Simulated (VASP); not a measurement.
Computed with PBE GGA with D3 dispersion (Becke-Johnson damping), VASP's PBE PAW potentials (set 64) (plane waves; VASP).

Input for VASP

POSCAR:
```
WSe2 on Co
54.697360
  0.1199326622   0.0000000000   0.0000000000
 -0.0599663311   0.1038647203   0.0000000000
  0.0000000000   0.0000000000   0.5000000000
Co W Se
28 4 8
Cart
  0.0257213839   0.0049287319   0.1423207978
  0.0258845557   0.0049666935   0.2151627293
  0.0085561821   0.0246829804   0.1778662576
  0.0086954511   0.0243623596   0.2501510615
  0.0171550847   0.0494508449   0.1423460726
  0.0171411459   0.0492985374   0.2149032375
 -0.0000000600   0.0692431815   0.1777860474
 -0.0000000600   0.0692431815   0.2495144537
  0.0085630959   0.0939960353   0.1423460726
  0.0087019675   0.0940601177   0.2149032375
  0.0513943758   0.0099932034   0.1778041655
  0.0519032249   0.0092432935   0.2508472787
  0.0599663911   0.0346215388   0.1423044217
  0.0599663911   0.0346215388   0.2156609166
  0.0429235122   0.0543592887   0.1778041655
  0.0420196466   0.0542935674   0.2508472787
  0.0513740467   0.0791249850   0.1423207978
  0.0513253365   0.0789646934   0.2151627293
  0.0343121495   0.0989331003   0.1778662576
  0.0345201808   0.0992140212   0.2501510615
  0.1028035627   0.0198110034   0.1423207978
  0.1026891011   0.0199333335   0.2151627293
  0.0855811053   0.0395122282   0.1778041655
  0.0859761218   0.0403278594   0.2508472787
 -0.0257181806   0.0642825605   0.1423460726
 -0.0258431134   0.0643707856   0.2149032375
 -0.0428683316   0.0841133599   0.1778662576
 -0.0432156319   0.0841530599   0.2501510615
  0.0599663911   0.0346215388   0.3248075647
  0.0300339936   0.0868441130   0.3241860012
  0.0002260087   0.0344324653   0.3241860012
 -0.0302598224   0.0864527585   0.3241860012
  0.0298980397   0.0521673773   0.3550996616
  0.0305390895   0.0521850582   0.2934136465
 -0.0001609679   0.1036734906   0.3550996616
  0.0594695262   0.0003550952   0.2934136465
 -0.0297370718   0.0518885727   0.3550996616
  0.0898903776   0.0513245669   0.2934136465
  0.0000000000   0.0000000000   0.3550453548
  0.0000000000   0.0000000000   0.2922855115
```

**INCAR**
```
ALGO = Normal
DIPOL = 0.5 0.5 0.5
EDIFF = 1E-6
ENCUT = 350
GGA = PE
IDIPOL = 3
ISMEAR = 1
ISPIN = 2
IVDW = 12
LASPH = .TRUE.
LCHARG = .FALSE.
LDIPOL = .TRUE.
LMAXMIX = 6
LORBIT = 11
LREAL = Auto
LVHAR = .TRUE.
LWAVE = .FALSE.
MAGMOM = 1.7 1.7 1.7 1.7 1.7 1.7 1.7 1.7 1.7 1.7 1.7 1.7 1.7 1.7 1.7 1.7 1.7 1.7 1.7 1.7 1.7 1.7 1.7 1.7 1.7 1.7 1.7 1.7 0.0 0.0 0.0 0.0 0.0 0.0 0.0 0.0 0.0 0.0 0.0 0.0
NELM = 100
NELMIN = 4
PREC = Normal
SIGMA = 0.1
SYMPREC = 1E-4
SYSTEM = WSe2 on Co
```

File KPOINTS:
```
Automatic mesh
0
Gamma
4 4 1
0 0 0
```

POTCAR, in this order: Co W Se (PBE.64 set). Program: vasp_std. Read from the step before: WAVECAR.

Output

OSZICAR:
```
       N       E                     dE             d eps       ncg     rms          rms(c)
DAV:   1    -0.274937953625E+03   -0.27494E+03   -0.40891E-01  6224   0.595E+00    0.581E+00
DAV:   2    -0.372495418533E+03   -0.97557E+02   -0.31259E+01  5014   0.978E+01    0.122E+02
DAV:   3    -0.275018579503E+03    0.97477E+02   -0.39350E+01  5740   0.561E+01    0.874E+00
DAV:   4    -0.274893696918E+03    0.12488E+00   -0.38611E+00  5536   0.182E+01    0.102E+01
DAV:   5    -0.274591559480E+03    0.30214E+00   -0.22146E+00  4666   0.124E+01    0.396E+00
DAV:   6    -0.274646304791E+03   -0.54745E-01   -0.51649E-01  4384   0.589E+00    0.354E+00
DAV:   7    -0.274645107250E+03    0.11975E-02   -0.16030E-01  4208   0.420E+00    0.176E+00
DAV:   8    -0.274637040118E+03    0.80671E-02   -0.71233E-02  4344   0.243E+00    0.137E+00
DAV:   9    -0.274636625805E+03    0.41431E-03   -0.24862E-02  4200   0.166E+00    0.903E-01
DAV:  10    -0.274643287243E+03   -0.66614E-02   -0.96690E-03  4058   0.747E-01    0.559E-01
DAV:  11    -0.274646806226E+03   -0.35190E-02   -0.27552E-03  4358   0.451E-01    0.581E-01
DAV:  12    -0.274651740810E+03   -0.49346E-02   -0.22957E-03  4364   0.341E-01    0.425E-01
DAV:  13    -0.274657331976E+03   -0.55912E-02   -0.15665E-03  4550   0.203E-01    0.386E-01
DAV:  14    -0.274660103725E+03   -0.27717E-02   -0.95603E-04  4596   0.282E-01    0.350E-01
DAV:  15    -0.274668061351E+03   -0.79576E-02   -0.21699E-03  4844   0.271E-01    0.236E-01
DAV:  16    -0.274669696039E+03   -0.16347E-02   -0.99813E-04  5088   0.270E-01    0.261E-01
DAV:  17    -0.274671974905E+03   -0.22789E-02   -0.89993E-04  4700   0.216E-01    0.147E-01
DAV:  18    -0.274672331013E+03   -0.35611E-03   -0.55299E-04  4834   0.113E-01    0.134E-01
DAV:  19    -0.274672204905E+03    0.12611E-03   -0.13685E-04  4212   0.104E-01    0.109E-01
DAV:  20    -0.274672263152E+03   -0.58247E-04   -0.75517E-05  4356   0.690E-02    0.113E-01
DAV:  21    -0.274672130550E+03    0.13260E-03   -0.39734E-05  4092   0.658E-02    0.961E-02
DAV:  22    -0.274671861586E+03    0.26896E-03   -0.20587E-05  4334   0.342E-02    0.828E-02
DAV:  23    -0.274671713108E+03    0.14848E-03   -0.10573E-05  4622   0.279E-02    0.742E-02
DAV:  24    -0.274671614700E+03    0.98408E-04   -0.18922E-05  4656   0.466E-02    0.712E-02
DAV:  25    -0.274672089186E+03   -0.47449E-03   -0.70045E-05  4748   0.524E-02    0.696E-02
DAV:  26    -0.274672133583E+03   -0.44397E-04   -0.19265E-05  4386   0.428E-02    0.596E-02
DAV:  27    -0.274672253593E+03   -0.12001E-03   -0.15650E-05  4302   0.321E-02    0.438E-02
DAV:  28    -0.274673256264E+03   -0.10027E-02   -0.64907E-05  4100   0.185E-02    0.381E-02
DAV:  29    -0.274673570905E+03   -0.31464E-03   -0.17823E-05  4206   0.155E-02    0.248E-02
DAV:  30    -0.274673739083E+03   -0.16818E-03   -0.93473E-06  3806   0.159E-02    0.132E-02
DAV:  31    -0.274673911409E+03   -0.17233E-03   -0.11129E-05  4518   0.122E-02    0.682E-03
DAV:  32    -0.274674019955E+03   -0.10855E-03   -0.34649E-06  3230   0.638E-03    0.536E-03
DAV:  33    -0.274674067413E+03   -0.47458E-04   -0.42165E-07  2200   0.444E-03    0.494E-03
DAV:  34    -0.274674255898E+03   -0.18848E-03   -0.12321E-06  2634   0.335E-03    0.489E-03
DAV:  35    -0.274674334758E+03   -0.78860E-04   -0.68872E-07  2442   0.294E-03    0.398E-03
DAV:  36    -0.274674360586E+03   -0.25828E-04   -0.27708E-07  2214   0.206E-03    0.358E-03
DAV:  37    -0.274674412135E+03   -0.51549E-04   -0.64943E-07  2544   0.162E-03    0.352E-03
DAV:  38    -0.274674436900E+03   -0.24765E-04   -0.41871E-07  2426   0.169E-03    0.270E-03
DAV:  39    -0.274674452001E+03   -0.15101E-04   -0.34884E-07  2408   0.117E-03    0.214E-03
DAV:  40    -0.274674464907E+03   -0.12906E-04   -0.47701E-07  2476   0.292E-03    0.127E-03
DAV:  41    -0.274674469391E+03   -0.44832E-05   -0.33805E-07  2322   0.132E-03    0.100E-03
DAV:  42    -0.274674470885E+03   -0.14940E-05   -0.10659E-07  2108   0.787E-04    0.894E-04
DAV:  43    -0.274674471624E+03   -0.73996E-06   -0.42565E-08  2078   0.670E-04
   1 F= -.28989401E+03 E0= -.28989193E+03  d E =-.625475E-02  mag=    46.9192
```

OUTCAR:
```
------------------------ aborting loop because EDIFF is reached ----------------------------------------
 Edisp (eV)  -15.21954
  FORCE on cell =-STRESS in cart. coord.  units (eV):
  Direction    XX          YY          ZZ          XY          YZ          ZX
  --------------------------------------------------------------------------------------
  Total     -10.53556   -10.53556     0.29715    -0.00003     0.00000     0.00000
  in kB     -16.56127   -16.56127     0.46709    -0.00004     0.00000     0.00000
  external pressure =      -10.89 kB  Pullay stress =        0.00 kB
  volume of cell :     1019.24
      direct lattice vectors                 reciprocal lattice vectors
     6.560000000  0.000000000  0.000000000     0.152439024  0.088010722  0.000000000
    -3.280000000  5.681126000  0.000000000     0.000000000  0.176021444  0.000000000
     0.000000000  0.000000000 27.348680000     0.000000000  0.000000000  0.036564836
 POSITION                                       TOTAL-FORCE (eV/Angst)
 -----------------------------------------------------------------------------------
      1.40689      0.26959      7.78457        -0.004512     -0.001161     -0.015189
      1.41582      0.27167     11.76883         0.009390     -0.000962     -0.015465
      0.46800      1.35009      9.72881         0.002035      0.002316     -0.013477
      0.47562      1.33256     13.68260        -0.000425     -0.001561      0.003418
      0.93834      2.70483      7.78595        -0.001975      0.002944     -0.014566
      0.93758      2.69650     11.75464         0.000280     -0.000005     -0.007725
     -0.00000      3.78742      9.72443        -0.000000      0.000000     -0.010860
     -0.00000      3.78742     13.64778        -0.000000     -0.000000      0.015939
      0.46838      5.14133      7.78595        -0.001562     -0.003182     -0.014566
      0.47597      5.14484     11.75464        -0.000135      0.000245     -0.007725
      2.81114      0.54660      9.72542        -0.001424     -0.009117     -0.012645
      2.83897      0.50558     13.72068         0.010287     -0.004025      0.018650
      3.28000      1.89371      7.78368        -0.000000     -0.000000     -0.013279
      3.28000      1.89371     11.79608        -0.000000     -0.000000     -0.005237
      2.34780      2.97331      9.72542        -0.007183      0.005792     -0.012645
      2.29836      2.96971     13.72068        -0.008629     -0.006897      0.018650
      2.81002      4.32793      7.78457         0.001251      0.004488     -0.015189
      2.80736      4.31916     11.76883        -0.005528     -0.007651     -0.015465
      1.87678      5.41138      9.72881        -0.003023      0.000604     -0.013477
      1.88816      5.42675     13.68260         0.001564      0.000412      0.003418
      5.62308      1.08361      7.78457         0.003261     -0.003327     -0.015189
      5.61682      1.09030     11.76883        -0.003862      0.008613     -0.015465
      4.68106      2.16121      9.72542         0.008608      0.003325     -0.012645
      4.70267      2.20583     13.72068        -0.001658      0.010922      0.018650
     -1.40672      3.51609      7.78595         0.003537      0.000238     -0.014566
     -1.41355      3.52091     11.75464        -0.000145     -0.000240     -0.007725
     -2.34478      4.60078      9.72881         0.000989     -0.002920     -0.013477
     -2.36378      4.60295     13.68260        -0.001139      0.001149      0.003418
      3.28000      1.89371     17.76612        -0.000000     -0.000000      0.009363
      1.64278      4.75014     17.73212        -0.004854     -0.004601      0.008077
      0.01236      1.88336     17.73212        -0.001558      0.006504      0.008077
     -1.65513      4.72874     17.73212         0.006412     -0.001903      0.008077
      1.63534      2.85342     19.42301        -0.005496      0.003823      0.021460
      1.67041      2.85438     16.04895         0.001070     -0.001243      0.001586
     -0.00880      5.67067     19.42301        -0.000563     -0.006671      0.021460
      3.25283      0.01942     16.04895         0.000542      0.001548      0.001586
     -1.62654      2.83817     19.42301         0.006058      0.002848      0.021460
      4.91677      2.80732     16.04895        -0.001612     -0.000305      0.001586
      0.00000      0.00000     19.42004        -0.000000     -0.000000      0.013439
      0.00000      0.00000     15.98725        -0.000000     -0.000000      0.068260
 -----------------------------------------------------------------------------------
    total drift:                               -0.000440     -0.000212      0.041293
  FREE ENERGIE OF THE ION-ELECTRON SYSTEM (eV)
  ---------------------------------------------------
  free  energy   TOTEN  =      -289.8940128703 eV

  energy  without entropy=     -289.8877581196  energy(sigma->0) =     -289.89192795

 total charge

# of ion       s       p       d       tot
------------------------------------------
    1        0.494   0.424   7.238   8.155
    2        0.499   0.547   7.268   8.314
    3        0.498   0.543   7.271   8.312
    4        0.488   0.456   7.293   8.237
    5        0.494   0.424   7.239   8.156
    6        0.501   0.550   7.272   8.324
    7        0.497   0.542   7.271   8.310
    8        0.492   0.453   7.293   8.237
    9        0.494   0.424   7.239   8.156
   10        0.501   0.550   7.272   8.324
   11        0.498   0.542   7.271   8.310
   12        0.481   0.492   7.301   8.274
   13        0.494   0.424   7.242   8.160
   14        0.497   0.546   7.257   8.300
   15        0.498   0.542   7.271   8.310
   16        0.481   0.492   7.301   8.274
   17        0.494   0.424   7.238   8.155
   18        0.499   0.547   7.268   8.314
   19        0.498   0.543   7.271   8.312
   20        0.488   0.456   7.293   8.237
   21        0.494   0.424   7.238   8.155
   22        0.499   0.547   7.268   8.314
   23        0.498   0.542   7.271   8.310
   24        0.481   0.492   7.301   8.274
   25        0.494   0.424   7.239   8.156
   26        0.501   0.550   7.272   8.324
   27        0.498   0.543   7.271   8.312
   28        0.488   0.456   7.293   8.237
   29        0.536   0.614   4.231   5.381
   30        0.527   0.601   4.210   5.338
   31        0.527   0.601   4.210   5.338
   32        0.527   0.601   4.210   5.338
   33        1.475   2.346   0.069   3.890
   34        1.465   2.343   0.103   3.910
   35        1.475   2.346   0.069   3.890
   36        1.465   2.343   0.103   3.910
   37        1.475   2.346   0.069   3.890
   38        1.465   2.343   0.103   3.910
   39        1.475   2.347   0.070   3.892
   40        1.467   2.329   0.095   3.890
--------------------------------------------------
tot         27.714  35.056 221.062 283.833

...
```
(Selected blocks of OUTCAR.)

OUTCAR:
```
 val. band max:        2.4252621225   @ k =   0.2500   0.2500   0.0000

 cond. band min:       2.4325478681   @ k =   0.2500   0.0000   0.0000


 Fermi energy:         2.4323046263

 spin component 1

 k-point     1 :       0.0000    0.0000    0.0000
  band No.  band energies     occupation
      1     -13.5808      1.00000
      2     -12.3731      1.00000
      3     -11.6992      1.00000
      4     -11.6971      1.00000
      5     -11.6971      1.00000
      6     -11.1644      1.00000
      7     -11.1400      1.00000
      8     -11.1400      1.00000
      9      -6.3561      1.00000
     10      -5.6064      1.00000
     11      -5.1721      1.00000
     12      -5.1721      1.00000
     13      -5.1501      1.00000
     14      -4.6385      1.00000
     15      -4.1495      1.00000
     16      -4.1244      1.00000
     17      -4.1244      1.00000
     18      -3.3842      1.00000
     19      -3.3701      1.00000
     20      -3.3701      1.00000
     21      -3.3186      1.00000
     22      -2.9245      1.00000
     23      -2.7354      1.00000
     24      -2.7284      1.00000
     25      -2.7284      1.00000
     26      -2.7120      1.00000
     27      -2.7119      1.00000
     28      -2.6888      1.00000
     29      -2.4254      1.00000
     30      -2.4254      1.00000
     31      -2.4243      1.00000
     32      -2.3973      1.00000
     33      -2.3869      1.00000
     34      -2.3869      1.00000
     35      -2.1167      1.00000
     36      -2.1139      1.00000
     37      -2.1139      1.00000
     38      -2.0800      1.00000
     39      -2.0743      1.00000
     40      -2.0743      1.00000
     41      -1.8685      1.00000
     42      -1.8663      1.00000
     43      -1.8663      1.00000
     44      -1.8443      1.00000
     45      -1.8443      1.00000
     46      -1.8437      1.00000
     47      -1.8230      1.00000
     48      -1.6866      1.00000
     49      -1.6866      1.00000
...
```

This is a single-point run with the atoms held fixed. Its electronic loop converged, but the atoms are not fully relaxed: a force of 0.068 eV/Å is left on one Se atom.  The moments were started parallel, and other spin orders were not tried in this run. Unless said otherwise, spin-orbit coupling is left out, though it shifts the bands of the heavy elements here.

The cell is a stack of two materials forced onto one in-plane lattice, which leaves it strained, as the in-plane stress shows. It is a metal: the band edges printed are only the levels next to the Fermi energy on this k-mesh, not a gap.
